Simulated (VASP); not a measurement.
# TaPbO4 (P2) in VASP: further runs

Runs on TaPbO4. Level: PBE. Tasks: equation of state.

Program: VASP 6.6.1. These are calculated values, not measurements. Logs are shortened: lines on timing, memory, paths and dates and some standing lists are left out, and cuts for length are marked.

### Step 1. Starting point

It takes space group P2 (No. 3, monoclinic). Conventional cell: a = 5.203 Å, b = 6.019 Å, c = 5.393 Å, α = 90.00°, β = 92.53°, γ = 90.00°. Ta (site symmetry 2) has 4 O at 1.89 to 1.95 Å as nearest neighbours. Around Ta (site symmetry 2) lie 6 O at 1.91 to 2.09 Å. Around Pb (site symmetry 2) lie 6 O at 2.41 to 2.60 Å. Around Pb (site symmetry 2) lie 6 O at 2.23 to 2.32 Å. O (site symmetry 1) has 1 Ta at 1.89 Å as nearest neighbours. O (site symmetry 1) is surrounded by 2 Ta at 1.95 to 2.06 Å. O (site symmetry 1) has 1 Ta at 1.91 Å as nearest neighbours. O (site symmetry 1) is surrounded by 2 Ta at 2.09 to 2.29 Å and 1 Pb at 2.23 Å.

The cell was built by a generator and needn't be a form met in nature.

### Step 2. Equation of state, PBE, 14.06 Å³/atom

INCAR reads:

```
SYSTEM = TaPbO4
ALGO = Normal ; EDIFF = 1E-6
EDIFFG = -0.02 ; ENCUT = 520
GGA = PE ; IBRION = 2
ISIF = 4 ; ISMEAR = 0
KPAR = 8 ; LASPH = .True.
LCHARG = .False. ; LREAL = .False.
LWAVE = .False. ; NELM = 100
NSW = 30 ; PREC = Accurate
SIGMA = 0.1
```

KPOINTS reads:

```
k-points
0
Gamma
  6 6 6
  0 0 0
```

POSCAR reads:

```
TaPbO4
1.0
    5.2025800000      0.0000000000      0.0000000000
    0.0000000000      6.0186300000      0.0000000000
   -0.2378200000      0.0000000000      5.3872900000
Ta Pb O
2 2 8
Direct
    0.0000000000      0.1764440000      0.0000000000
    0.0000000000      0.8279860000      0.5000000000
    0.5000000000      0.2889930000      0.5000000000
    0.5000000000      0.6829180000      0.0000000000
    0.7481900000      0.3831690000      0.8860850000
    0.2518100000      0.3831690000      0.1139150000
    0.8309300000      0.0851950000      0.2995660000
    0.1690700000      0.0851950000      0.7004340000
    0.2508170000      0.6334150000      0.6515860000
    0.7491830000      0.6334150000      0.3484140000
    0.2239010000      0.8956020000      0.1962270000
    0.7760990000      0.8956020000      0.8037730000
```

Potentials or basis: VASP PAW PBE potentials, release 64 (Ta_pv, Pb_d, O).

Command:

```bash
> cat potpaw_PBE.64/Ta_pv/POTCAR potpaw_PBE.64/Pb_d/POTCAR potpaw_PBE.64/O/POTCAR > POTCAR
> mpirun -np 8 vasp_std > vasp.out
```

OUTCAR:

```text
SYSTEM = TaPbO4
   EDIFF = 1E-6
   EDIFFG = -0.02
   ENCUT = 520
   GGA = PE
   IBRION = 2
   ISIF = 4
   ISMEAR = 0
   LASPH = .True.
   LREAL = .False.
   NELM = 100
   NSW = 30
   PREC = Accurate

 ion  position               nearest neighbor table
   1  0.000  0.176  0.000-   5 1.89   6 1.89   7 1.95   8 1.95  11 2.29  12 2.29   2 3.42   2 3.42
                             3 3.73   3 3.73
   2  0.000  0.828  0.500-   9 1.91  10 1.91   7 2.06   8 2.06  11 2.09  12 2.09   1 3.42   1 3.42
                             4 3.77   4 3.77   3 3.80   3 3.80
   3  0.500  0.289  0.500-   7 2.41   8 2.41   5 2.47   6 2.47   9 2.60  10 2.60   4 3.59   4 3.59
                             1 3.73   1 3.73   2 3.80   2 3.80
   4  0.500  0.683  0.000-  11 2.23  12 2.23   9 2.25  10 2.25   5 2.32   6 2.32   3 3.59   3 3.59
                             2 3.77   2 3.77
   5  0.748  0.383  0.886-   1 1.89   4 2.32   3 2.47
   6  0.252  0.383  0.114-   1 1.89   4 2.32   3 2.47
   7  0.831  0.085  0.300-   1 1.95   2 2.06   3 2.41
   8  0.169  0.085  0.700-   1 1.95   2 2.06   3 2.41
   9  0.251  0.633  0.652-   2 1.91   4 2.25   3 2.60
  10  0.749  0.633  0.348-   2 1.91   4 2.25   3 2.60
  11  0.224  0.896  0.196-   2 2.09   4 2.23   1 2.29
  12  0.776  0.896  0.804-   2 2.09   4 2.23   1 2.29

  LATTYP: Found a simple monoclinic cell.
 ALAT       =     5.2025800000
 B/A-ratio  =     1.1568548682
 C/A-ratio  =     1.0365120161
 COS(beta)  =    -0.0441016935

  Lattice vectors:

 A1 = (   5.2025800000,   0.0000000000,   0.0000000000)
 A2 = (   0.0000000000,   6.0186300000,   0.0000000000)
 A3 = (  -0.2378200000,   0.0000000000,   5.3872900000)

Analysis of symmetry for initial positions (statically):
=====================================================================
 Subroutine PRICEL returns:
 Original cell was already a primitive cell.

 Routine SETGRP: Setting up the symmetry group for a
 simple monoclinic supercell.

 Subroutine GETGRP returns: Found  2 space group operations
 (whereof  2 operations were pure point group operations)
 out of a pool of  4 trial point group operations.

The static configuration has the point symmetry C_2 .

Analysis of symmetry for dynamics (positions and initial velocities):
=====================================================================
 Subroutine PRICEL returns:
 Original cell was already a primitive cell.

 Routine SETGRP: Setting up the symmetry group for a
 simple monoclinic supercell.

 Subroutine GETGRP returns: Found  2 space group operations
 (whereof  2 operations were pure point group operations)
[... 138 lines left out ...]
   EFERMI_NEDOS =   21; number of points for ismear=-14 and -15
   IALGO  =     38    algorithm
   IMIX   =      4    mixing-type and parameters
     AMIX     =   0.40;   BMIX     =  1.00
     AMIX_MAG =   1.60;   BMIX_MAG =  1.00
  volume/ion in A,a.u.               =      14.06        94.86
  Fermi-wavevector in a.u.,A,eV,Ry     =   1.366012  2.581389 25.388329  1.865990
  Thomas-Fermi vector in A             =   2.492190
   LORBIT       =      0    0 simple, 1 ext, 2 COOP (PROOUT), +10 PAW based schemes
   GGA     = PE    functional components
   LHFCALC =     F    Hartree Fock is set to
   AEXX    =    0.0000 exact exchange contribution
   IVDW    =     0    specifies the selected vdW correction
   LEPSILON=     F    determine dielectric tensor
   LRPA    =     F    only Hartree local field effects (RPA)
 conjugate gradient relaxation of ions
 non-spin polarized calculation
 Gauss-broadening in eV      SIGMA  =   0.10
  energy-cutoff  :      520.00
  volume of cell :      168.69
 maximum number of plane-waves:      4570
   NGX = 19   NGY = 23   NGZ = 21

 number of electron      97.9999994 magnetization

 Free energy of the ion-electron system (eV)
  ---------------------------------------------------
  ext. energy  EPLUGINS =         0.00000000
  ---------------------------------------------------
  free energy    TOTEN  =       -95.07024964 eV

  energy without entropy =      -95.07012085  energy(sigma->0) =      -95.07018525

 E-fermi :   3.8902     XC(G=0): -10.5475

 val. band max:        3.7649246295   @ k =   0.5000   0.0000  -0.0000
 cond. band min:       4.0239091082   @ k =   0.0000   0.0000   0.5000
 fundamental gap:      0.2589844787
 Fermi energy:         3.8902120675

 k-point     1 :       0.0000    0.0000    0.0000
  band No.  band energies     occupation
      1     -31.2782      2.00000
      2     -31.2410      2.00000
      3     -31.2031      2.00000
      4     -31.0282      2.00000
      5     -30.9652      2.00000
      6     -30.9558      2.00000
[... 1453 lines left out ...]
     57       8.7263      0.00000
     58       9.1493      0.00000

 [... further k-points ...]

------------------------ aborting loop because EDIFF is reached ----------------------------------------

  FORCE on cell =-STRESS in cart. coord.  units (eV):
  Direction    XX          YY          ZZ          XY          YZ          ZX
  --------------------------------------------------------------------------------------
  -------------------------------------------------------------------------------------
  Total        0.0030149      0.0106633      0.0202853      0.0000000      0.0000000     -0.0006893
  in kB        0.0286350      0.1012785      0.1926663      0.0000000      0.0000000     -0.0065464
  external PRESSURE =       0.1075266 kB  Pullay stress =       0.0000000 kB

 VOLUME and BASIS-vectors are now :
 -----------------------------------------------------------------------------
  energy-cutoff  :      520.00
  volume of cell :      168.69
      direct lattice vectors                 reciprocal lattice vectors
     5.202580000  0.000000000  0.000000000     0.192212325  0.000000000  0.008485145
     0.000000000  6.018630000  0.000000000     0.000000000  0.166150769  0.000000000
    -0.237820000  0.000000000  5.387290000     0.000000000  0.000000000  0.185622085

 POSITION                                       TOTAL-FORCE (eV/Angst)
 -----------------------------------------------------------------------------------
      0.00000      1.06195      0.00000         0.000000     -0.003376      0.000000
     -0.11891      4.98334      2.69365         0.000000      0.003202      0.000000
      2.48238      1.73934      2.69365         0.000000     -0.001985      0.000000
      2.60129      4.11023      0.00000         0.000000     -0.002967      0.000000
      3.68179      2.30615      4.77360        -0.000031      0.000343      0.003935
      1.28297      2.30615      0.61369         0.000031      0.000343     -0.003935
      4.25174      0.51276      1.61385         0.003700     -0.000463     -0.000808
      0.71302      0.51276      3.77344        -0.003700     -0.000463      0.000808
      1.14994      3.81229      3.51028        -0.003712      0.004047      0.002050
      3.81482      3.81229      1.87701         0.003712      0.004047     -0.002050
      1.11820      5.39030      1.05713        -0.001480     -0.001364     -0.002432
      3.84656      5.39030      4.33016         0.001480     -0.001364      0.002432
 -----------------------------------------------------------------------------------
    total drift:                                0.000000     -0.000750     -0.000002

  FREE ENERGIE OF THE ION-ELECTRON SYSTEM (eV)
  ---------------------------------------------------
  free  energy   TOTEN  =       -95.0702496438 eV

  energy  without entropy=      -95.0701208507  energy(sigma->0) =      -95.07018525

 reached required accuracy - stopping structural energy minimisation
```

OSZICAR:

```text
N       E                     dE             d eps       ncg     rms          rms(c)
DAV:   1     0.131237038668E+04    0.13124E+04   -0.49999E+04  9280   0.190E+03
DAV:   2     0.101563752402E+03   -0.12108E+04   -0.11550E+04 10126   0.543E+02
DAV:   3    -0.101672480918E+03   -0.20324E+03   -0.19713E+03 11382   0.228E+02
DAV:   4    -0.113755736508E+03   -0.12083E+02   -0.11994E+02 12384   0.597E+01
DAV:   5    -0.114132049217E+03   -0.37631E+00   -0.37559E+00 11984   0.999E+00    0.479E+01
DAV:   6    -0.955356545749E+02    0.18596E+02   -0.10981E+02 13814   0.581E+01    0.183E+01
DAV:   7    -0.951546170661E+02    0.38104E+00   -0.82186E+00 12696   0.147E+01    0.121E+01
DAV:   8    -0.950863337139E+02    0.68283E-01   -0.10229E+00 13648   0.673E+00    0.137E+00
DAV:   9    -0.950684745344E+02    0.17859E-01   -0.86100E-02 14576   0.217E+00    0.437E-01
DAV:  10    -0.950689691331E+02   -0.49460E-03   -0.16768E-02 14024   0.715E-01    0.199E-01
DAV:  11    -0.950701639648E+02   -0.11948E-02   -0.25780E-03 11528   0.316E-01    0.727E-02
DAV:  12    -0.950702036118E+02   -0.39647E-04   -0.34034E-04 14192   0.163E-01    0.377E-02
DAV:  13    -0.950702421781E+02   -0.38566E-04   -0.11268E-04 14696   0.863E-02    0.124E-02
DAV:  14    -0.950702496711E+02   -0.74930E-05   -0.30555E-05 12728   0.350E-02    0.635E-03
DAV:  15    -0.950702496438E+02    0.27312E-07   -0.12588E-06  7000   0.125E-02
   1 F= -.95070250E+02 E0= -.95070185E+02  d E =-.950702E+02
```

Wall time 87 s (8 MPI ranks of Intel Xeon 6975P-C (Granite Rapids), shared host); peak memory 0.72 GiB.

What came out:

```
Free energy            : -95.0702 eV
Pressure               : 0.0 GPa
Largest force          : 0.006 eV/Å
Band gap on the k mesh : 0.26 eV, indirect (least direct gap 0.89 eV)
```

Caveat: spin-orbit coupling is left out, which as a rule narrows the gap of such compounds by several tenths of an eV.

### Step 3. Equation of state, PBE, 13.64 Å³/atom (volume scaled by 0.97)

INCAR is that of step 2.

KPOINTS is that of step 2.

POSCAR, as its differences from that of step 2:

```diff
@@ -2,5 +2,5 @@
 1.0
-    5.2025800000      0.0000000000      0.0000000000
-    0.0000000000      6.0186300000      0.0000000000
-   -0.2378200000      0.0000000000      5.3872900000
+    5.1500250937      0.0000000000      0.0000000000
+    0.0000000000      5.9578316008      0.0000000000
+   -0.2354176135      0.0000000000      5.3328692086
 Ta Pb O
```

Potentials or basis: VASP PAW PBE potentials, release 64 (Ta_pv, Pb_d, O).

Command:

```bash
> cat potpaw_PBE.64/Ta_pv/POTCAR potpaw_PBE.64/Pb_d/POTCAR potpaw_PBE.64/O/POTCAR > POTCAR
> mpirun -np 8 vasp_std > vasp.out
```

It took 15 min on 8 MPI ranks of Intel Xeon 6975P-C (Granite Rapids), shared host; peak memory 0.74 GiB.

The run converged. Its results:

```yaml
Free_energy: -95.0053 eV
Pressure: 3.8 GPa
Largest_force: 0.016 eV/Å
Band_gap_on_the_k_mesh: 0.24 eV, indirect (least direct gap 0.92 eV)
```

Caveat: spin-orbit coupling is left out, which as a rule narrows the gap of such compounds by several tenths of an eV.

### Step 4. Equation of state, PBE, 14.48 Å³/atom (volume scaled by 1.03)

INCAR is that of step 3.

KPOINTS is that of step 3.

POSCAR, as its differences from that of step 3:

```diff
@@ -2,5 +2,5 @@
 1.0
-    5.1500250937      0.0000000000      0.0000000000
-    0.0000000000      5.9578316008      0.0000000000
-   -0.2354176135      0.0000000000      5.3328692086
+    5.2540940433      0.0000000000      0.0000000000
+    0.0000000000      6.0782242717      0.0000000000
+   -0.2401748066      0.0000000000      5.4406329741
 Ta Pb O
```

Command:

```bash
> cat potpaw_PBE.64/Ta_pv/POTCAR potpaw_PBE.64/Pb_d/POTCAR potpaw_PBE.64/O/POTCAR > POTCAR
> mpirun -np 8 vasp_std > vasp.out
```

It took 14 min on 8 MPI ranks of Intel Xeon 6975P-C (Granite Rapids), shared host; peak memory 0.76 GiB.

The run converged. Its results:

```
Free energy            : -95.0263 eV
Pressure               : -3.1 GPa
Largest force          : 0.013 eV/Å
Band gap on the k mesh : 0.27 eV, indirect (least direct gap 0.83 eV)
```

Caveat: spin-orbit coupling is left out, which as a rule narrows the gap of such compounds by several tenths of an eV.

### Step 5. Equation of state, PBE, 13.21 Å³/atom (volume scaled by 0.94)

INCAR is that of step 4.

KPOINTS is that of step 4.

POSCAR, as its differences from that of step 4:

```diff
@@ -2,5 +2,5 @@
 1.0
-    5.2540940433      0.0000000000      0.0000000000
-    0.0000000000      6.0782242717      0.0000000000
-   -0.2401748066      0.0000000000      5.4406329741
+    5.0963750975      0.0000000000      0.0000000000
+    0.0000000000      5.8957663415      0.0000000000
+   -0.2329651684      0.0000000000      5.2773144476
 Ta Pb O
```

Command:

```bash
> cat potpaw_PBE.64/Ta_pv/POTCAR potpaw_PBE.64/Pb_d/POTCAR potpaw_PBE.64/O/POTCAR > POTCAR
> mpirun -np 8 vasp_std > vasp.out
```

Wall time 14 min (8 MPI ranks of Intel Xeon 6975P-C (Granite Rapids), shared host); peak memory 0.72 GiB.

The run converged. Its results:

| Quantity | Value |
| --- | --- |
| Free energy | -94.8135 eV |
| Pressure | 8.0 GPa |
| Largest force | 0.019 eV/Å |
| Band gap on the k mesh | 0.18 eV, indirect (least direct gap 0.92 eV) |

Caveat: spin-orbit coupling is left out, which as a rule narrows the gap of such compounds by several tenths of an eV.

### Step 6. Equation of state, PBE, 14.90 Å³/atom (volume scaled by 1.06)

INCAR is that of step 5.

KPOINTS is that of step 5.

POSCAR, as its differences from that of step 5:

```diff
@@ -2,5 +2,5 @@
 1.0
-    5.0963750975      0.0000000000      0.0000000000
-    0.0000000000      5.8957663415      0.0000000000
-   -0.2329651684      0.0000000000      5.2773144476
+    5.3046172777      0.0000000000      0.0000000000
+    0.0000000000      6.1366723214      0.0000000000
+   -0.2424843214      0.0000000000      5.4929499621
 Ta Pb O
```

Potentials or basis: VASP PAW PBE potentials, release 64 (Ta_pv, Pb_d, O).

Command:

```bash
> cat potpaw_PBE.64/Ta_pv/POTCAR potpaw_PBE.64/Pb_d/POTCAR potpaw_PBE.64/O/POTCAR > POTCAR
> mpirun -np 8 vasp_std > vasp.out
```

It took 16 min on 8 MPI ranks of Intel Xeon 6975P-C (Granite Rapids), shared host; peak memory 0.79 GiB.

Results (log left out):

```yaml
Free_energy: -94.8919 eV
Pressure: -5.7 GPa
Largest_force: 0.012 eV/Å
Band_gap_on_the_k_mesh: 0.24 eV, indirect (least direct gap 0.74 eV)
```

Caveat: spin-orbit coupling is left out, which as a rule narrows the gap of such compounds by several tenths of an eV.
